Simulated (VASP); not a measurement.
Output of a VASP run:

File OSZICAR:
```
       N       E                     dE             d eps       ncg     rms          rms(c)
DAV:   1     0.734531326334E+02    0.73453E+02   -0.80407E+03  9367   0.160E+03
DAV:   2    -0.133645473919E+02   -0.86818E+02   -0.82727E+02  9056   0.258E+02
DAV:   3    -0.153019131062E+02   -0.19374E+01   -0.19045E+01 10813   0.537E+01
DAV:   4    -0.153237354907E+02   -0.21822E-01   -0.21819E-01 12336   0.454E+00
DAV:   5    -0.153240971741E+02   -0.36168E-03   -0.36168E-03 10966   0.498E-01    0.157E+01
DAV:   6    -0.137195408025E+02    0.16046E+01   -0.13369E+01  9469   0.814E+01    0.792E+00
DAV:   7    -0.131605262852E+02    0.55901E+00   -0.23525E+00  9672   0.322E+01    0.307E+00
DAV:   8    -0.131182639697E+02    0.42262E-01   -0.18094E-02 14552   0.238E+00    0.134E+00
DAV:   9    -0.131135644883E+02    0.46995E-02   -0.76776E-04 13298   0.344E-01    0.388E-01
DAV:  10    -0.131123119566E+02    0.12525E-02   -0.13514E-04 14108   0.194E-01    0.471E-02
DAV:  11    -0.131122794373E+02    0.32519E-04   -0.22374E-05 13612   0.639E-02    0.251E-02
DAV:  12    -0.131122828698E+02   -0.34325E-05   -0.17662E-06 10420   0.196E-02    0.970E-03
DAV:  13    -0.131122821611E+02    0.70875E-06   -0.77036E-07 13477   0.124E-02    0.193E-03
DAV:  14    -0.131122818834E+02    0.27772E-06   -0.38243E-08  9772   0.291E-03    0.118E-03
DAV:  15    -0.131122819456E+02   -0.62238E-07   -0.40873E-09  5228   0.120E-03    0.379E-04
DAV:  16    -0.131122819513E+02   -0.56407E-08   -0.10269E-09  5011   0.594E-04
   1 F= -.13112282E+02 E0= -.13112324E+02  d E =-.131123E+02  mag=     1.1286
```

**OUTCAR**
```
------------------------ aborting loop because EDIFF is reached ----------------------------------------
  FORCE on cell =-STRESS in cart. coord.  units (eV):
  Direction    XX          YY          ZZ          XY          YZ          ZX
  --------------------------------------------------------------------------------------
  Total       -0.0028999     -0.0028999     -0.0164379      0.0000000     -0.0000000      0.0000000
  in kB       -0.2317427     -0.2317428     -1.3136238      0.0000000     -0.0000000      0.0000000
  external PRESSURE =      -0.5923698 kB  Pullay stress =       0.0000000 kB
  volume of cell :       20.05
      direct lattice vectors                 reciprocal lattice vectors
     2.412456060  0.000000000  0.000000000     0.414515322  0.239320479  0.000000000
    -1.206228030  2.089248703  0.000000000     0.000000000  0.478640958  0.000000000
     0.000000000  0.000000000  3.977735354     0.000000000  0.000000000  0.251399329
 POSITION                                       TOTAL-FORCE (eV/Angst)
 -----------------------------------------------------------------------------------
     -0.00000      1.39283      0.99443         0.000000      0.000000      0.000000
      1.20623      0.69642      2.98330        -0.000000     -0.000000      0.000000
 -----------------------------------------------------------------------------------
    total drift:                                0.000008      0.000024     -0.000029
  FREE ENERGIE OF THE ION-ELECTRON SYSTEM (eV)
  ---------------------------------------------------
  free  energy   TOTEN  =       -13.1122819513 eV

  energy  without entropy=      -13.1124073781  energy(sigma->0) =      -13.11232376

 total charge

# of ion       s       p       d       tot
------------------------------------------
    1        0.534   0.571   8.371   9.476
    2        0.534   0.571   8.371   9.476
--------------------------------------------------
tot          1.069   1.141  16.742  18.952

 magnetization (x)

# of ion       s       p       d       tot
------------------------------------------
    1       -0.004  -0.019   0.588   0.565
    2       -0.004  -0.019   0.588   0.565
--------------------------------------------------
tot         -0.008  -0.039   1.176   1.129

 reached required accuracy - stopping structural energy minimisation
```
(Selected blocks of OUTCAR.)

### POSCAR
```
Ni
1
    2.4124560598     0.0000000000    -0.0000000000
   -1.2062280299     2.0892487029     0.0000000000
   -0.0000000000     0.0000000000     3.9777353541
Ni
2
Direct
  0.3333330000   0.6666670000   0.2500000000
  0.6666670000   0.3333330000   0.7500000000
```

Task: Write an INCAR and KPOINTS that could have produced this output.

Result: Several could match; the one computed here: the input of the run itself, LDA (Ceperley-Alder, Perdew-Zunger), plane waves, VASP's LDA PAW potentials (set 64).

### INCAR
```
ALGO = Normal
EDIFF = 1E-8
EDIFFG = -0.001
ENCUT = 400
IBRION = 1
ISIF = 2
ISMEAR = 1
ISPIN = 2
LASPH = T
LCHARG = F
LMAXMIX = 4
LORBIT = 10
LREAL = F
LWAVE = F
NELM = 100
NSW = 30
PREC = Accurate
SIGMA = 0.1
SYSTEM = Ni
```

KPOINTS:
```
K-points
0
gamma
16 16 8
0 0 0
```

POTCAR, in this order: Ni (LDA.64 set). Program: vasp_std. The INCAR's line for the spin-polarised start is left out here.

The run has a spin-polarised start.

The structure comes from a computed database's Ni entry (P6_3/mmc); how it stands against other phases isn't given here. It was relaxed first, which changed the volume by -5 %. The start is the result of an earlier pass.
